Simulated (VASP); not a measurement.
# Cr4Ni in VASP: single point with PBE

Aim: the single point of Cr4Ni with PBE.

Program: VASP 6.6.1. These are calculated values, not measurements. Logs are shortened: lines on timing, memory, paths and dates and some standing lists are left out, and cuts for length are marked.

## 1. The cell of the first run

The cell holds a slab with vacuum, 10 atoms: a = 4.073 Å, b = 2.880 Å, c = 25.014 Å, α = 90.00°, β = 90.00°, γ = 90.00°.

## 2. Single point, PBE, collinear spin, antiferromagnetic start

The input, INCAR:

```
ALGO = Normal ; DIPOL = 0.5 0.5 0.501
EDIFF = 1E-6 ; ENCUT = 520
GGA = PE ; IDIPOL = 3
ISIF = 2 ; ISMEAR = -1
ISPIN = 2 ; KPAR = 4
LASPH = True ; LCHARG = False
LDIPOL = True ; LMAXMIX = 4
LORBIT = 11 ; LREAL = False
LWAVE = False ; MAGMOM = 0 0 0 0 0 0 0 0 3 -3
NBANDS = 73 ; NELM = 150
PREC = Accurate ; SIGMA = 0.1
```

The input, KPOINTS:

```
k-points
0
Gamma
  7 10 1
```

The input, POSCAR:

```
Cr4Ni
1.0
    4.0729350596      0.0000000000      0.0000000000
    0.0000000000      2.8800000000      0.0000000000
    0.0000000000      0.0000000000     25.0140125094
Cr Ni
8 2
Direct
    0.0000000000      0.0000000000      0.3398095366
    0.5000000000      0.5000000000      0.3398095366
    0.0000000000      0.5000000000      0.4212226058
    0.5000000000      0.0000000000      0.4212226058
    0.0000000000      0.0000000000      0.5019478227
    0.5000000000      0.5000000000      0.5019478241
    0.0000000000      0.5000000000      0.5819489380
    0.5000000000      0.0000000000      0.5819489392
    0.0000000000      0.0000000000      0.6580625180
    0.5000000000      0.5000000000      0.6580625205
```

Potentials or basis: VASP PAW PBE potentials, release 64 (Cr_pv, Ni).

Started as:

```bash
$ cat potpaw_PBE.64/Cr_pv/POTCAR potpaw_PBE.64/Ni/POTCAR > POTCAR
$ mpirun -np 4 vasp_std > vasp.out
```

OUTCAR:

```text
EDIFF = 1E-6
   ENCUT = 520
   GGA = PE
   ISIF = 2
   ISMEAR = -1
   ISPIN = 2
   LASPH = True
   LORBIT = 11
   LREAL = False
   NELM = 150
   PREC = Accurate

 ion  position               nearest neighbor table
   1  0.000  0.000  0.340-   2 2.49   2 2.49   2 2.49   2 2.49   3 2.49   3 2.49   4 2.88   4 2.88

   2  0.500  0.500  0.340-   1 2.49   1 2.49   1 2.49   1 2.49   4 2.49   4 2.49   3 2.88   3 2.88

   3  0.000  0.500  0.421-   5 2.48   5 2.48   4 2.49   4 2.49   4 2.49   4 2.49   1 2.49   1 2.49
                             6 2.87   6 2.87   2 2.88   2 2.88
   4  0.500  0.000  0.421-   6 2.48   6 2.48   3 2.49   3 2.49   3 2.49   3 2.49   2 2.49   2 2.49
                             5 2.87   5 2.87   1 2.88   1 2.88
   5  0.000  0.000  0.502-   7 2.47   7 2.47   3 2.48   3 2.48   6 2.49   6 2.49   6 2.49   6 2.49
                             8 2.86   8 2.86   4 2.87   4 2.87
   6  0.500  0.500  0.502-   8 2.47   8 2.47   4 2.48   4 2.48   5 2.49   5 2.49   5 2.49   5 2.49
                             7 2.86   7 2.86   3 2.87   3 2.87
   7  0.000  0.500  0.582-   9 2.39   9 2.39   5 2.47   5 2.47   8 2.49   8 2.49   8 2.49   8 2.49
                            10 2.79  10 2.79   6 2.86   6 2.86
   8  0.500  0.000  0.582-  10 2.39  10 2.39   6 2.47   6 2.47   7 2.49   7 2.49   7 2.49   7 2.49
                             9 2.79   9 2.79   5 2.86   5 2.86
   9  0.000  0.000  0.658-   7 2.39   7 2.39  10 2.49  10 2.49  10 2.49  10 2.49   8 2.79   8 2.79

  10  0.500  0.500  0.658-   8 2.39   8 2.39   9 2.49   9 2.49   9 2.49   9 2.49   7 2.79   7 2.79

  LATTYP: Found a simple orthorhombic cell.
 ALAT       =     2.8800000000
 B/A-ratio  =     1.4142135624
 C/A-ratio  =     8.6854210102

  Lattice vectors:

 A1 = (   0.0000000000,  -2.8800000000,   0.0000000000)
 A2 = (   4.0729350596,   0.0000000000,   0.0000000000)
 A3 = (   0.0000000000,   0.0000000000,  25.0140125094)

Analysis of symmetry for initial positions (statically):
=====================================================================
 Subroutine PRICEL returns following result:

  LATTYP: Found a base centered orthorhombic cell.
 ALAT       =     2.8800000000
 B/A-ratio  =     1.4142135624
 C/A-ratio  =     8.6854210102
[... 12 lines left out ...]
 Subroutine GETGRP returns: Found  4 space group operations
 (whereof  4 operations were pure point group operations)
 out of a pool of  8 trial point group operations.

The static configuration has the point symmetry C_2v.

Analysis of symmetry for dynamics (positions and initial velocities):
=====================================================================
 Subroutine PRICEL returns following result:

  LATTYP: Found a base centered orthorhombic cell.
 ALAT       =     2.8800000000
 B/A-ratio  =     1.4142135624
 C/A-ratio  =     8.6854210102
[... 12 lines left out ...]
 Subroutine GETGRP returns: Found  4 space group operations
 (whereof  4 operations were pure point group operations)
 out of a pool of  8 trial point group operations.

The dynamic configuration has the point symmetry C_2v.

Analysis of structural, dynamic, and magnetic symmetry:
=====================================================================
 Subroutine PRICEL returns following result:

  LATTYP: Found a base centered orthorhombic cell.
 ALAT       =     2.8800000000
 B/A-ratio  =     1.4142135624
 C/A-ratio  =     8.6854210102
[... 12 lines left out ...]
 Subroutine GETGRP returns: Found  4 space group operations
 (whereof  4 operations were pure point group operations)
 out of a pool of  8 trial point group operations.

The overall configuration has the point symmetry C_2v.

 Subroutine INISYM returns: Found  4 space group operations
 (whereof  4 operations are pure point group operations),
 and found     2 'primitive' translations

----------------------------------------------------------------------------------------

                                     Primitive cell

  volume of cell :     146.7078

  direct lattice vectors                    reciprocal lattice vectors
    -2.036467530 -1.440000000 -0.000000063    -0.245523188 -0.347222222  0.000000000
     2.036467530 -1.440000000  0.000000063     0.245523188 -0.347222222  0.000000000
[... 89 lines left out ...]
   NELM   =    150;   NELMIN=  2; NELMDL= -5     # of ELM steps
   EDIFF  = 0.1E-05   stopping-criterion for ELM
   LREAL  =      F    real-space projection
   EDIFFG = 0.1E-04   stopping-criterion for IOM
   NSW    =      0    number of steps for IOM
   IBRION =     -1    ionic relax: 0-MD 1-quasi-New 2-CG
   NFREE  =      0    steps in history (QN), initial steepest desc. (CG)
   ISIF   =      2    stress and relaxation
   ISYM   =      2    0-nonsym 1-usesym 2-fastsym
   POTIM  = 0.5000    time-step for ionic-motion
   TEBEG  =    0.0;   TEEND  =   0.0 temperature during run
   PSTRESS=    0.0 pullay stress
   NELECT =     116.0000    total number of electrons
   NUPDOWN=      -1.0000    fix difference up-down
   EMIN   =  10.00;   EMAX   =-10.00  energy-range for DOS
   EFERMI =   0.00;   METHOD = LEGACY
   ISMEAR =    -1;   SIGMA  =   0.10  broadening in eV -4-tet -1-fermi 0-gaus
   EFERMI_NEDOS =   21; number of points for ismear=-14 and -15
   IALGO  =     38    algorithm
   IMIX   =      4    mixing-type and parameters
     AMIX     =   0.40;   BMIX     =  1.00
     AMIX_MAG =   1.60;   BMIX_MAG =  1.00
  volume/ion in A,a.u.               =      29.34       198.01
  Fermi-wavevector in a.u.,A,eV,Ry     =   1.201526  2.270554 19.642240  1.443664
  Thomas-Fermi vector in A             =   2.337332
   LORBIT       =     11    0 simple, 1 ext, 2 COOP (PROOUT), +10 PAW based schemes
   GGA     = PE    functional components
   LHFCALC =     F    Hartree Fock is set to
   AEXX    =    0.0000 exact exchange contribution
   IVDW    =     0    specifies the selected vdW correction
   LEPSILON=     F    determine dielectric tensor
   LRPA    =     F    only Hartree local field effects (RPA)
 spin polarized calculation
  energy-cutoff  :      520.00
  volume of cell :      293.42
 maximum number of plane-waves:      7953
   NGX = 15   NGY = 11   NGZ = 93

 number of electron     115.9999931 magnetization       0.0000000

 dipolmoment           0.000000      0.000000      0.003812 electrons x Angstroem

 number of electron     115.9999931 magnetization      -0.0000000

 dipolmoment           0.000000      0.000000     -0.018278 electrons x Angstroem

 Free energy of the ion-electron system (eV)
  ---------------------------------------------------
  ext. energy  EPLUGINS =         0.00000000
  ---------------------------------------------------
  free energy    TOTEN  =       -83.12521588 eV

  energy without entropy =      -82.72635915  energy(sigma->0) =      -82.92578751

 E-fermi :   1.3719     XC(G=0):  -6.1628

 val. band max:        1.3705164832   @ k =   0.4286   0.2000   0.0000
 cond. band min:       1.3829663833   @ k =   0.2857   0.2000   0.0000
 fundamental gap:      0.0124499001
 Fermi energy:         1.3718571017

 spin component 1

 k-point     1 :       0.0000    0.0000    0.0000
  band No.  band energies     occupation
      1     -42.2400      1.00000
      2     -42.1866      1.00000
      3     -42.1642      1.00000
      4     -42.0331      1.00000
      5     -41.9857      1.00000
      6     -41.9790      1.00000
[... 1741 lines left out ...]
     69       2.8550      0.00000
     70       2.8552      0.00000
 Fermi energy:         1.3718571017

 spin component 2

 k-point     1 :       0.0000    0.0000    0.0000
  band No.  band energies     occupation
      1     -42.2400      1.00000
      2     -42.1866      1.00000
      3     -42.1642      1.00000
      4     -42.0331      1.00000
      5     -41.9857      1.00000
      6     -41.9790      1.00000
[... 1741 lines left out ...]
     69       2.8550      0.00000
     70       2.8552      0.00000
 [bands above 70 left out]

------------------------ aborting loop because EDIFF is reached ----------------------------------------

 vacuum level on the upper side and lower side of the slab       (xc-potential included)        -0.137         0.139

  FORCE on cell =-STRESS in cart. coord.  units (eV):
  Direction    XX          YY          ZZ          XY          YZ          ZX
  --------------------------------------------------------------------------------------
  -------------------------------------------------------------------------------------
  Total       -9.5116197     -8.7715119     -4.7501776      0.0000000      0.0000000      0.0000000
  in kB      -51.9375817    -47.8962714    -25.9380365      0.0000000      0.0000000      0.0000000
  external PRESSURE =     -41.9239632 kB  Pullay stress =       0.0000000 kB

 VOLUME and BASIS-vectors are now :
 -----------------------------------------------------------------------------
  energy-cutoff  :      520.00
  volume of cell :      293.42
      direct lattice vectors                 reciprocal lattice vectors
     4.072935060  0.000000000  0.000000000     0.245523188  0.000000000  0.000000000
     0.000000000  2.880000000  0.000000000     0.000000000  0.347222222  0.000000000
     0.000000000  0.000000000 25.014012509     0.000000000  0.000000000  0.039977593

 POSITION                                       TOTAL-FORCE (eV/Angst)
 -----------------------------------------------------------------------------------
      0.00000      0.00000      8.50000         0.000000      0.000000      0.713794
      2.03647      1.44000      8.50000         0.000000      0.000000      0.713794
      0.00000      1.44000     10.53647         0.000000      0.000000     -0.554334
      2.03647      0.00000     10.53647         0.000000      0.000000     -0.554334
      0.00000      0.00000     12.55573         0.000000      0.000000      0.032016
      2.03647      1.44000     12.55573        -0.000000     -0.000000      0.032016
      0.00000      1.44000     14.55688         0.000000      0.000000     -0.092267
      2.03647      0.00000     14.55688         0.000000      0.000000     -0.092267
      0.00000      0.00000     16.46078         0.000000      0.000000     -0.099209
      2.03647      1.44000     16.46078        -0.000000     -0.000000     -0.099209
 -----------------------------------------------------------------------------------
    total drift:                                0.000000      0.000000     -0.000244

  FREE ENERGIE OF THE ION-ELECTRON SYSTEM (eV)
  ---------------------------------------------------
  free  energy   TOTEN  =       -83.1252158787 eV

  energy  without entropy=      -82.7263591489  energy(sigma->0) =      -82.92578751

 vacuum level on the upper side and lower side of the slab         5.975         6.257

 total charge

# of ion       s       p       d       tot
------------------------------------------
    1        0.417   6.270   4.147  10.834
    2        0.417   6.270   4.147  10.834
    3        0.428   6.381   4.184  10.992
    4        0.428   6.381   4.184  10.992
    5        0.430   6.386   4.201  11.016
    6        0.430   6.386   4.201  11.016
    7        0.424   6.367   4.187  10.977
    8        0.424   6.367   4.187  10.977
    9        0.501   0.376   8.342   9.220
   10        0.501   0.376   8.342   9.220
--------------------------------------------------
tot          4.398  51.558  50.123 106.079

 magnetization (x)

# of ion       s       p       d       tot
------------------------------------------
    1       -0.000  -0.000  -0.000  -0.000
    2        0.000   0.000   0.000   0.000
    3        0.000   0.000   0.000   0.000
    4       -0.000  -0.000  -0.000  -0.000
    5       -0.000  -0.000   0.000   0.000
    6        0.000   0.000  -0.000  -0.000
    7        0.000  -0.000  -0.001  -0.001
    8       -0.000   0.000   0.001   0.001
    9       -0.000  -0.000  -0.000  -0.000
   10        0.000   0.000   0.000   0.000
--------------------------------------------------
tot          0.000   0.000   0.000   0.000
```

It took 15 min on 4 MPI ranks of AMD EPYC 9R45 (Zen 5), shared host; peak memory 0.93 GiB.

What came out:

* Free energy: -83.1252 eV
* Largest force: 0.714 eV/Å
* Band gap on the k mesh: zero (filled and empty bands overlap)
* Net moment: 0.00 μB per cell
* Valence electrons inside the program's atomic spheres: Cr 10.83, 10.99, 11.02, 10.98; Ni 9.22

Forces on the atoms (eV/Å):
```
Cr   0.000  0.000  0.714
Cr   0.000  0.000  0.714
Cr   0.000  0.000 -0.554
Cr   0.000  0.000 -0.554
Cr   0.000  0.000  0.032
Cr   0.000  0.000  0.032
Cr   0.000  0.000 -0.092
Cr   0.000  0.000 -0.092
Ni   0.000  0.000 -0.099
Ni   0.000  0.000 -0.099
```

Levels at points of the mesh, in eV from the Fermi level:
Spin up:
```tsv
k point	band 55	band 56	band 57	band 58	band 59	band 60	band 61	band 62
(0.00, 0.00, 0.00)	-0.51	0.03	0.17	0.18	0.41	0.49	0.63	0.75
(0.00, 0.50, 0.00)	-0.65	-0.65	-0.42	-0.42	-0.20	-0.20	0.41	0.41
```
Spin down:
```
           k point  band 55  band 56  band 57  band 58  band 59  band 60  band 61  band 62
(0.00, 0.00, 0.00)    -0.51     0.03     0.17     0.18     0.41     0.49     0.63     0.75
(0.00, 0.50, 0.00)    -0.65    -0.65    -0.42    -0.42    -0.20    -0.20     0.41     0.41
```

Caveat: the starting moments collapsed, and a magnetic state may lie lower.
